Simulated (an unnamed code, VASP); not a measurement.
# BAs (honeycomb BAs, 1 layer) in two plane-wave programs

Aim: how closely do two programs agree when they are given the same cell, functional and k mesh? The structure shown is the end of the unnamed-code relaxation below.

Method: plane waves, with VASP 6.6.1 beside it; PBE, in the unnamed code.

## (1) Starting point

The cell holds 2 atoms: 1 As and 1 B. Its edges and angles: a = 3.384 Å, b = 3.384 Å, c = 22.000 Å, α = 90.0°, β = 90.0°, γ = 120.0°. Vacuum lies along c.

## (2) the unnamed code: relaxation, PBE

The unnamed code runs on its default PAW (the set named soft_2) files.

This run makes the geometry at which the two programs are then compared.

File input.yaml:

```yaml
crystal:
  lattice:
    - [3.39, 0.0, 0.0]
    - [-1.695, 2.9358261188, 0.0]
    - [0.0, 0.0, 22.0]
  atoms:
    - { symbol: As, position: [0.6666666667, 0.3333333333, 0.5] }
    - { symbol: B, position: [0.3333333333, 0.6666666667, 0.5] }
kpoints:
  mp_grid: { grid: [12, 12, 1] }
hamiltonian:
  xc: pbe
scf:
  occupations: { method: fermi_dirac, width: 0.05 }
  convergence: { dr2_threshold: 1.0e-08 }
efield:
  axis: 3
  dipole_correction: true
  ramp_position: 0.97
  ramp_width: 0.04
relax:
  f_tol: 0.01
  cell: { fix: [c, alpha, beta] }
output:
  write_potential: true
  write_density: true
  volumetric_format: npy
```

On the command line:

```console
$ dft run input.yaml --threads 4 --pin off --max-ram 8192MiB --backend cpu --events-out ev --progress --plain --runs-dir out
```

Numbers of over 12 decimals in the logs are rounded to 6 here.

What it wrote:

```text
Warning: relax.cell: scf.convergence.dr2_threshold = 1e-8 eV is looser than the 2e-10 eV advised for a relaxation that steers and ends on the stress (1e-10 eV for each atom of the cell: 2). What an SCF threshold leaves in a stress goes as its square root, and in the free energy as the threshold itself, and one threshold admits the most on a small cell: [figures from the program's tests cut] Set scf.convergence.dr2_threshold to 2e-10 eV or tighter. The threshold is an SCF's pass mark: one that does not reach it within its budget of iterations ends unconverged, or closes short of it on a stop that the run arms, and scf.convergence.dr2_threshold's page says what that costs each kind of run
Engine: dft, aarch64-unknown-linux-gnu
Pseudopotentials: kind: paw
Pseudopotential: As, paw, valence charge 15, recommended cutoff 420 eV (normal), As.paw
Pseudopotential: B, paw, valence charge 3, recommended cutoff 420 eV (normal), B.paw
Functional definition: PBE
  parameter kappa = 0.804
  parameter beta = 0.066725
  exchange = pbe_x(kappa = kappa, mu = beta*pi^2/3)
  correlation = pbe_c(beta = beta)
Crystal: 2 atoms, lattice volume = 218.954 Å³
Basis set: ecut = 420 eV, 4285 PW (Γ), exchange–correlation on 48×48×300 points (8 copies of the dense FFT grid, shifted against one another)
Bands: 13, of which v1, the nominal top of the filled ones, is band 9 counted from 1 (8 counted from 0)
Symmetry: 6 space group operations
k-points: 19 of 144 (time reversal used)
Non-local potential: As, projectors of the file, l = 0: 2, l = 1: 2, l = 2: 3, l = 3: 1
Non-local potential: B, projectors of the file, l = 0: 2, l = 1: 2, l = 2: 1
PAW form: soft (Blöchl's): semilocal exchange-correlation on the pseudo side does not see the compensation charge
PAW one-centre angular grid: As, 590 points (default); XC on 64 Gauss nodes
PAW one-centre angular grid: B, 110 points (default); XC on 64 Gauss nodes
Initial density: superposition of atomic densities (neutral atoms: chi_scale 0, normalization atom), corrected by the library's trained network
Initial wavefunctions: pseudopotential atomic-orbital guess
Functional: x = pbe(κ = 0.804, μ = 0.219515), c = pbe(β = 0.066725)
SCF iter   1: F=—  HF=-5011.340038 eV  |F-HF|=—  |Δ(HF+E_count)|=         —  Δρ=1.14e-3  dr2=2.78e-3  ethr=1.77e-3  p=-0.000 e·Å  D=-1.13e-6 V/Å  ΔV_dip=0.00 eV  dr2_dipole=7.48e-10  V_vac-E_F(+/−)=4.54/4.54 eV  ⟨swp⟩=6.1  Hψ=1558  notcnv=0
efield: sawtooth ramp at fractional position 0.9700 (set: `efield.ramp_position`, or a place that a band, a saddle search or an elastic batch's reference lends), width 0.0400; the density the first Hamiltonian is built on has a dipole p = -0.000 e·Å; the dipole correction subtracts the counter field D = -1.13e-6 V/Å, which shifts the + side's vacuum level by +0.00 eV against the − side's; the planar-averaged density in the ramp window peaks in size at 8.6e-7 e/Å³
preconditioner: auto → none  [insulator: Δε(μ)=0.729 eV  Ē_g=10.906 eV  σ=0.050 eV  W_gap=1.00  n_scr=12 (ndim 8)  ℏωp=7.1 eV  f_vac=0.796  D(μ)=0.00/eV (n_scr^D=0)  ε∞_Penn≈1.4]
SCF iter   2: F=—  HF=-5011.342338 eV  |F-HF|=—  |Δ(HF+E_count)|=   2.30e-3  Δρ=4.17e-4  dr2=3.29e-4  ethr=1.54e-5  p=-0.000 e·Å  D=-1.87e-5 V/Å  ΔV_dip=0.00 eV  dr2_dipole=2.71e-9  V_vac-E_F(+/−)=4.53/4.53 eV  ⟨swp⟩=2.1  Hψ=532  notcnv=0
SCF iter   3: F=—  HF=-5011.342896 eV  |F-HF|=—  |Δ(HF+E_count)|=   5.58e-4  Δρ=2.12e-4  dr2=7.93e-5  ethr=1.83e-6  p=0.000 e·Å  D=1.48e-5 V/Å  ΔV_dip=-0.00 eV  dr2_dipole=2.08e-9  V_vac-E_F(+/−)=4.53/4.54 eV  ⟨swp⟩=2.0  Hψ=380  notcnv=0
SCF iter   4: F=—  HF=-5011.343059 eV  |F-HF|=—  |Δ(HF+E_count)|=   1.63e-4  Δρ=2.25e-5  dr2=1.13e-6  ethr=4.41e-7  p=-0.000 e·Å  D=-3.09e-5 V/Å  ΔV_dip=0.00 eV  dr2_dipole=8.81e-9  V_vac-E_F(+/−)=4.54/4.53 eV  ⟨swp⟩=2.2  Hψ=432  notcnv=0
SCF iter   5: F=—  HF=-5011.343053 eV  |F-HF|=—  |Δ(HF+E_count)|=   6.74e-6  Δρ=1.03e-5  dr2=1.49e-7  ethr=6.29e-9  p=0.000 e·Å  D=2.03e-5 V/Å  ΔV_dip=-0.00 eV  dr2_dipole=3.71e-9  V_vac-E_F(+/−)=4.54/4.54 eV  ⟨swp⟩=2.0  Hψ=418  notcnv=0
SCF iter   6: F=—  HF=-5011.343053 eV  |F-HF|=—  |Δ(HF+E_count)|=   2.65e-7  Δρ=4.88e-6  dr2=3.41e-7  ethr=8.30e-10  p=-0.000 e·Å  D=-7.24e-5 V/Å  ΔV_dip=0.00 eV  dr2_dipole=4.84e-8  V_vac-E_F(+/−)=4.54/4.53 eV  ⟨swp⟩=2.1  Hψ=420  notcnv=0
SCF iter   7: F=-5011.343053 eV  HF=-5011.343053 eV  |F-HF|=7.94e-9  |Δ(HF+E_count)|=   9.27e-8  Δρ=1.35e-6  dr2=5.95e-9  ethr=5.56e-11  p=0.000 e·Å  D=7.52e-6 V/Å  ΔV_dip=-0.00 eV  dr2_dipole=5.28e-10  V_vac-E_F(+/−)=4.54/4.54 eV  ⟨swp⟩=7.4  Hψ=1517  notcnv=0
SCF 1 converged in 7 iterations: F = -5011.343053 eV  dr2 = 5.95e-9
[...]
preconditioner: auto → none  [insulator: Δε(μ)=0.753 eV  Ē_g=10.970 eV  σ=0.050 eV  W_gap=1.00  n_scr=12 (ndim 8)  ℏωp=7.1 eV  f_vac=0.793  D(μ)=0.00/eV (n_scr^D=0)  ε∞_Penn≈1.4]
SCF iter   2: F=—  HF=-5011.343412 eV  |F-HF|=—  |Δ(HF+E_count)|=   1.25e-5  Δρ=4.44e-5  dr2=5.61e-6  ethr=2.94e-7  p=-0.000 e·Å  D=-9.13e-6 V/Å  ΔV_dip=0.00 eV  dr2_dipole=7.06e-10  V_vac-E_F(+/−)=4.53/4.53 eV  ⟨swp⟩=2.0  Hψ=318  notcnv=0
[...]
SCF 3 converged in 5 iterations: F = -5011.343403 eV  dr2 = 8.10e-9
relax step   3: F+E_penalty+E_count = -5011.34340298 eV  Δ(F+E_penalty+E_count) = -8.110e-5 eV  max|allowed force component| = 7.340e-6 eV/Å  Δτ_max = 0.0000 Å  P = +0.000 GPa  Ω = 218.203 Å³  energy of the carried Pulay correction = +5.958e-5 eV  fix = [c, alpha, beta]  reactions: c +0.000 GPa  (5 SCF iters, accepted)
Initial wavefunctions: pseudopotential atomic-orbital guess (no wavefunctions were taken with the density)
iter 1 solved again at ethr=1.37e-7 eV; its pass at ethr=3.10e-3 eV (dr2=2.46e-5 eV) is discarded
SCF iter   1: F=—  HF=-5011.343340 eV  |F-HF|=—  |Δ(HF+E_count)|=         —  Δρ=2.98e-6  dr2=1.03e-8  ethr=1.37e-7  p=0.000 e·Å  D=1.01e-5 V/Å  ΔV_dip=-0.00 eV  dr2_dipole=9.95e-10  V_vac-E_F(+/−)=4.53/4.53 eV  ⟨swp⟩=4.3  Hψ=2449  notcnv=0
efield: sawtooth ramp at fractional position 0.9700 (set: `efield.ramp_position`, or a place that a band, a saddle search or an elastic batch's reference lends), width 0.0400; the density the first Hamiltonian is built on has a dipole p = 0.000 e·Å; the dipole correction subtracts the counter field D = 1.01e-5 V/Å, which shifts the + side's vacuum level by -0.00 eV against the − side's; the planar-averaged density in the ramp window peaks in size at 2.3e-7 e/Å³
eigensolver tolerance schedule: the retry pair's looser diagonalisation over-reported the residual by 2382.24 of it (diagonalisation noise at 0.12 of the residual, at the tolerance the schedule requests for it); recorded, not acted on — ethr = c·dr2/N_el stays at c = 1.0e-1
preconditioner: auto → none  [insulator: Δε(μ)=0.758 eV  Ē_g=10.966 eV  σ=0.050 eV  W_gap=1.00  n_scr=12 (ndim 8)  ℏωp=7.1 eV  f_vac=0.793  D(μ)=0.00/eV (n_scr^D=0)  ε∞_Penn≈1.4]
SCF iter   2: F=—  HF=-5011.343334 eV  |F-HF|=—  |Δ(HF+E_count)|=   5.66e-6  Δρ=1.64e-6  dr2=7.40e-9  ethr=5.56e-11  p=-0.000 e·Å  D=-1.02e-5 V/Å  ΔV_dip=0.00 eV  dr2_dipole=9.12e-10  V_vac-E_F(+/−)=4.53/4.53 eV  ⟨swp⟩=9.1  Hψ=1875  notcnv=0
SCF iter   3: F=-5011.343334 eV  HF=-5011.343334 eV  |F-HF|=1.80e-9  |Δ(HF+E_count)|=  4.09e-11  Δρ=1.14e-6  dr2=8.89e-10  ethr=4.11e-11  p=0.000 e·Å  D=2.02e-6 V/Å  ΔV_dip=-0.00 eV  dr2_dipole=4.85e-11  V_vac-E_F(+/−)=4.53/4.53 eV  ⟨swp⟩=6.2  Hψ=1380  notcnv=0
SCF 4 converged in 3 iterations: F = -5011.343334 eV  dr2 = 8.89e-10
relax step   4: F+E_penalty+E_count = -5011.34333403 eV  Δ(F+E_penalty+E_count) = +6.896e-5 eV  max|allowed force component| = 7.085e-6 eV/Å  Δτ_max = 0.0000 Å  P = +0.000 GPa  Ω = 218.203 Å³  fix = [c, alpha, beta]  reactions: c +0.000 GPa  stress off target by 3.78e-5 GPa on what of the cell is left free  SCF on the basis re-selected at this cell (its energy is not comparable with the rows above)  (3 SCF iters)
basis re-selected at this cell: Δ(F+E_penalty+E_count) = +6.896e-5 eV, ΔP = -0.000 GPa vs the last step (what re-selecting the basis moved, of the pressure what is left beyond the Pulay correction that the steps carried, after the strain that the cell walked since its last selection, with what the two solves' SCF thresholds leave and, on support functions, any second-order correction that the steps lacked; it is no m [...]
WARN: The input density's exchange-correlation potential varies sharply where the density is thin. Do not read a vacuum level from v_tot or v_xc, or from such a field of the output density. On a cell that repeats whose density bears no net charge and no dipole along the vacuum's axis use v_es (v_loc + v_h of the components); under efield.dipole_correction with no amplitude use v_es + v_field, which holds any external [...]
SCF converged after 3 iterations
Free energy (F): -5011.343334 eV
Harris-Foulkes:  -5011.343334 eV  (|F-HF|=1.80e-9)
Internal energy: -5011.343322 eV  (E = F + TS)
E sigma→0 (E₀):  -5011.343328 eV
Entropy (-TS):   -0.000012 eV (-0.006 meV/atom)
Fermi energy:    -2.568162 eV
Dipole field:    D = -0.000007 V/Å  (p = -0.000008 e·Å, saw-weighted, corrected)
Work function:   Φ+ = 4.5294 eV   Φ− = 4.5292 eV
Levels:          The Fermi level and band energies are counted from a zero that moves with the ramp; work functions are not
--- Per-component energies (eV) ---
  E_band       = -456.493990
  E_kinetic    = 149.268713
  E_local      = -10947.492270  (includes V_loc(G=0)·N_el)
  E_nonlocal   = -657.571477
  E_hartree    = 5443.676166
  E_xc         = -109.689211
  E_vxc        = -115.216536  (∫ρ·V_xc dr)
  E_paw        = -1915.168206  (= ΣΔE_a)
  E_vpaw       = 227.164571  (= ΣTr[D̂ρ^β])
  E_aug_tail   = 0.000004  (compensation charges beyond the density's cutoff)
  E_efield     = 0.000000  (sawtooth field / dipole correction)
  E_vefield    = 0.000028  (∫n·V_field dr)
  E_ewald      = 3025.632960
  E_smearing   = -0.000012  (= −TS)
  E_closure    = -0.000000  (closes the sum)
  Σ components = -5011.343334   (vs F -5011.343334, Δ=0.00e0)
--- Forces (eV/Å), atoms counted from 1 ---
  atom   1  As     0.00000000     0.00000000     0.00001483
  atom   2  B     -0.00000000    -0.00000000     0.00000066
  max |Σ_I F_I| component: 1.55e-5 eV/Å
--- Stress (GPa, compression-positive) ---
       -0.000038      -0.000000       0.000000
       -0.000000      -0.000038      -0.000000
        0.000000      -0.000000       0.000114
  P = ⅓ Tr σ = 0.0000 GPa (0.000 kbar)
--- Band table (eV; the first three rows and the last of 19) ---
  k-point 0: bands = [... 5 lower, -16.7675, -6.8639, -4.4810, -4.4810, 0.6598, 0.8493, 1.7011, 1.8724]
  k-point 1: bands = [... 5 lower, -16.6715, -6.7552, -5.1157, -4.6905, 0.7920, 0.9996, 1.8185, 2.1274]
  k-point 2: bands = [... 5 lower, -16.3872, -6.4928, -6.4322, -5.1762, 0.6994, 1.1825, 2.1607, 2.5595]
  k-point 18: bands = [... 5 lower, -13.8819, -10.8360, -8.9279, -2.9474, -2.1889, 3.4731, 3.6595, 5.5320]
--- Relaxed structure (3 steps of the walk, 3 accepted, 1 SCFs on fresh bases) ---
  F+E_penalty+E_count = -5011.34333403 eV   max|allowed force component| = 7.085e-6 eV/Å   (the final SCF, on the basis selected at the relaxed cell)
  cell:  # Å, volume = 218.2031 Å³
    - [3.384183, 0, 0]
    - [-1.692091, 2.930788, 0]
    - [0, 0, 22.0]
  atoms:
    - { symbol: As, position: [0.666667, 0.333333, 0.500000] }
    - { symbol: B, position: [0.333333, 0.666667, 0.500000] }
```

The job ended after 3.6 s (4 threads of Arm Neoverse V2, shared host; peak memory 0.46 GiB).

## (3) VASP: single point, PBE

The same cell, functional, mesh and smearing now go to VASP, with its own data sets.

Lines of VASP's logs that name or quote its potential files are left out.

File INCAR:

```
SYSTEM = BAs
PREC = Accurate
ENCUT = 500
EDIFF = 1E-06
NELM = 120
ISMEAR = -1
SIGMA = 0.05
LREAL = .FALSE.
ALGO = Normal
GGA = PE
NBANDS = 10
LORBIT = 11
LWAVE = .FALSE.
LCHARG = .FALSE.
ISIF = 2
LDIPOL = .TRUE.
IDIPOL = 3
DIPOL = 0.5 0.5 0.5
LVHAR = .TRUE.
LASPH = .TRUE.
GGA_COMPAT = .FALSE.
EFERMI = MIDGAP
NELMDL = -8
```

File POSCAR:

```
BAs
1.0
    3.3841826560      0.0000000000      0.0000000000
   -1.6920913280      2.9307881512      0.0000000000
    0.0000000000      0.0000000000     22.0000000000
As B
1 1
Direct
    0.6666666667      0.3333333333      0.4999997901
    0.3333333333      0.6666666667      0.5000002099
```

File KPOINTS:

```
Automatic mesh
0
Gamma
12 12 1
0 0 0
```

PAW data sets: As and B (PBE family, release 64).

On the command line:

```console
$ mpirun -np 1 vasp_std
```

What it wrote:

```text
[banner, memory and clock lines left out]
running    1 mpi-ranks, on    1 nodes
 distrk:  each k-point on    1 cores,    1 groups
 distr:  one band on    1 cores,    1 groups

 POSCAR found type information on POSCAR AsB
 POSCAR found :  2 types and       2 ions
 LDA part: xc-table for (Slater+PW92), standard interpolation
 POSCAR, INCAR and KPOINTS ok, starting setup
 FFT: planning ... GRIDC
 FFT: planning ... GRID_SOFT
 FFT: planning ... GRID
 WAVECAR not read
 entering main loop
       N       E                     dE             d eps       ncg     rms          rms(c)
DAV:   1     0.483662677053E+02    0.48366E+02   -0.24104E+03   380   0.500E+02
DAV:   2    -0.679994108174E+01   -0.55166E+02   -0.49321E+02   552   0.876E+01
DAV:   3    -0.112726076772E+02   -0.44727E+01   -0.44672E+01   502   0.358E+01
DAV:   4    -0.113319939739E+02   -0.59386E-01   -0.59377E-01   652   0.459E+00
DAV:   5    -0.113320949367E+02   -0.10096E-03   -0.10096E-03   508   0.183E-01
DAV:   6    -0.113320961063E+02   -0.11696E-05   -0.11691E-05   610   0.149E-02
DAV:   7    -0.113320961105E+02   -0.42317E-08   -0.41289E-08   550   0.701E-04
DAV:   8    -0.113320961101E+02    0.42417E-09   -0.10352E-10   566   0.491E-05    0.491E+00
DAV:   9    -0.107421109866E+02    0.58999E+00   -0.26899E+00   460   0.596E+00    0.239E+00
DAV:  10    -0.106686885061E+02    0.73422E-01   -0.12204E-01   558   0.194E+00    0.109E+00
DAV:  11    -0.106441265959E+02    0.24562E-01   -0.55183E-02   516   0.111E+00    0.193E-01
DAV:  12    -0.106431728002E+02    0.95380E-03   -0.14022E-03   566   0.192E-01    0.125E-01
DAV:  13    -0.106415077166E+02    0.16651E-02   -0.99269E-04   526   0.167E-01    0.593E-02
DAV:  14    -0.106415171904E+02   -0.94738E-05   -0.66335E-05   518   0.356E-02    0.460E-02
DAV:  15    -0.106419423052E+02   -0.42511E-03   -0.80744E-04   466   0.106E-01    0.399E-02
DAV:  16    -0.106424091793E+02   -0.46687E-03   -0.55510E-05   450   0.362E-02    0.871E-03
DAV:  17    -0.106426552730E+02   -0.24609E-03   -0.22574E-05   456   0.204E-02    0.192E-02
DAV:  18    -0.106429338481E+02   -0.27858E-03   -0.36705E-05   472   0.223E-02    0.112E-02
DAV:  19    -0.106429722183E+02   -0.38370E-04   -0.41765E-06   502   0.842E-03    0.693E-03
DAV:  20    -0.106429953014E+02   -0.23083E-04   -0.17953E-06   452   0.508E-03    0.590E-04
DAV:  21    -0.106430045650E+02   -0.92636E-05   -0.37455E-07   480   0.197E-03    0.211E-03
DAV:  22    -0.106430070127E+02   -0.24478E-05   -0.85457E-08   472   0.959E-04    0.503E-04
DAV:  23    -0.106430076266E+02   -0.61383E-06   -0.15629E-08   460   0.414E-04
   1 F= -.10643008E+02 E0= -.10643001E+02  d E =-.131828E-04
```

From OUTCAR (step 3):

```text
ion  position               nearest neighbor table
   1  0.667  0.333  0.500-   2 1.95   2 1.95   2 1.95
   2  0.333  0.667  0.500-   1 1.95   1 1.95   1 1.95

  LATTYP: Found a hexagonal cell.
 ALAT       =     3.3841826560
 C/A-ratio  =     6.5008311419

 Subroutine GETGRP returns: Found 12 space group operations
 (whereof 12 operations were pure point group operations)

The static configuration has the point symmetry D_3h.

 Found     19 irreducible k-points:

   k-points           NKPTS =     19   k-points in BZ     NKDIM =     19   number of bands    NBANDS=     10

   dimension x,y,z NGX =    28 NGY =   28 NGZ =  160
   dimension x,y,z NGXF=    56 NGYF=   56 NGZF=  320

   ENCUT  =  500.0 eV  36.75 Ry    6.06 a.u.   6.17  6.17 40.11*2*pi/ulx,y,z

   NELECT =       8.0000    total number of electrons

 k-points in reciprocal lattice and weights: Automatic mesh
   0.00000000  0.00000000  0.00000000       0.007
   0.08333333  0.00000000  0.00000000       0.042
   0.16666667  0.00000000  0.00000000       0.042
   0.25000000  0.00000000  0.00000000       0.042
   0.33333333  0.00000000  0.00000000       0.042
   0.41666667  0.00000000  0.00000000       0.042
   0.50000000  0.00000000  0.00000000       0.021
   0.08333333  0.08333333  0.00000000       0.042
   0.16666667  0.08333333  0.00000000       0.083
[...]
0.33333333  0.25000000  0.00000000       0.083
   0.33333333  0.33333333  0.00000000       0.014

 dipolmoment           0.000000      0.000000      0.000013 electrons x Angstroem

 average (electrostatic) potential at core
       1 -58.1402       2 -36.6894

 E-fermi :  -3.1914

 k-point     1 :       0.0000    0.0000    0.0000
  band No.  band energies     occupation
      1     -17.3815      2.00000
      2      -7.4895      2.00000
      3      -5.0956      2.00000
      4      -5.0956      2.00000
      5       0.0354      0.00000
      6       0.2414      0.00000
      7       1.0849      0.00000
      8       1.2459      0.00000
      9       1.2459      0.00000
    ...

 k-point     2 :       0.0833    0.0000    0.0000
  band No.  band energies     occupation
      1     -17.2854      2.00000
      2      -7.3808      2.00000
      3      -5.7304      2.00000
      4      -5.3056      2.00000
      5       0.1661      0.00000
      6       0.3865      0.00000
      7       1.2022      0.00000
      8       1.5036      0.00000
      9       1.5722      0.00000
    ...

 k-point     3 :       0.1667    0.0000    0.0000
  band No.  band energies     occupation
      1     -17.0004      2.00000
      2      -7.1088      2.00000
      3      -7.0577      2.00000
      4      -5.7923      2.00000
      5       0.0784      0.00000
      6       0.5582      0.00000
      7       1.5437      0.00000
      8       1.9222      0.00000
      9       2.4487      0.00000
    ...

  Total        0.1921149      0.1921149     -0.0051148      0.0000000     -0.0000000     -0.0000000
  in kB        1.4106221      1.4106221     -0.0375558      0.0000000     -0.0000000     -0.0000000
  external PRESSURE =       0.9278961 kB  Pullay stress =       0.0000000 kB

  energy-cutoff  :      500.00
  volume of cell :      218.20
      direct lattice vectors                 reciprocal lattice vectors
     3.384182656  0.000000000  0.000000000     0.295492325  0.170602573  0.000000000
    -1.692091328  2.930788151  0.000000000     0.000000000  0.341205146  0.000000000
     0.000000000  0.000000000 22.000000000     0.000000000  0.000000000  0.045454545

 POSITION                                       TOTAL-FORCE (eV/Angst)
 -----------------------------------------------------------------------------------
      1.69209      0.97693     11.00000        -0.000000      0.000000      0.000000
     -0.00000      1.95386     11.00000         0.000000     -0.000000      0.000000
 -----------------------------------------------------------------------------------
    total drift:                               -0.000000      0.000000      0.001160

  FREE ENERGIE OF THE ION-ELECTRON SYSTEM (eV)
  ---------------------------------------------------
  free  energy   TOTEN  =       -10.6430076266 eV

  energy  without entropy=      -10.6429944438  energy(sigma->0) =      -10.64300104

 vacuum level on the upper side and lower side of the slab         1.336         1.335

 total charge
# of ion       s       p       d       tot
------------------------------------------
    1        1.166   1.709   0.071   2.945
    2        0.682   1.155   0.000   1.837
--------------------------------------------------
tot          1.848   2.864   0.071   4.782

[... 3 further parts left out ...]
```

## (4) Differences

Known differences besides the potentials themselves: the data sets hold 18 valence electrons in the unnamed code (on its default PAW (the set named soft_2) files) and 8 in VASP; the cutoff is 420 eV in the unnamed code and 500 eV in VASP; the unnamed code's pressure holds a Pulay correction, VASP's none. Total energies have different zeros and are not compared.

Compared:

| quantity | unnamed code | VASP | difference |
| --- | --- | --- | --- |
| pressure (GPa) | 0.00 | 0.09 | -0.09 |
| gap on the k mesh (eV) | 0.758 | 0.749 | +0.009 |

A gap on the mesh is an upper bound, since the band edges may lie between its points. Where the cell holds vacuum, a pressure given here is an average over it and none of the material.

## (5) Summary of results

| Quantity | Value |
| --- | --- |
| difference in gap on the k mesh (single point, PBE) | 0.0095 eV |

The difference in gap on the k mesh is 0.0095 eV (single point, PBE), within the 0.08 eV picked in this series as the mark of a large difference. The data sets hold unlike numbers of valence electrons (18 in the unnamed code and 8 in VASP), so part of the differences may come from the potentials. Such differences can come from data sets, numerical settings and the points named under the comparisons, not from the functional's error against experiment.

[Lines on the potential files, build, host, timing and source positions are cut from VASP's logs without a mark.]

[Logs are printed without paths, hosts, clocks, repeated set-up lines and the standing remarks that a program may print on its own settings, such as how far it seeks lower states.]

[Hosts, paths, dates, database ids (printed as entryN), source tags and the programs' standing remarks are cut or masked in the printed files.]

[VASP runs that did not converge can be left out without a line of their own.]
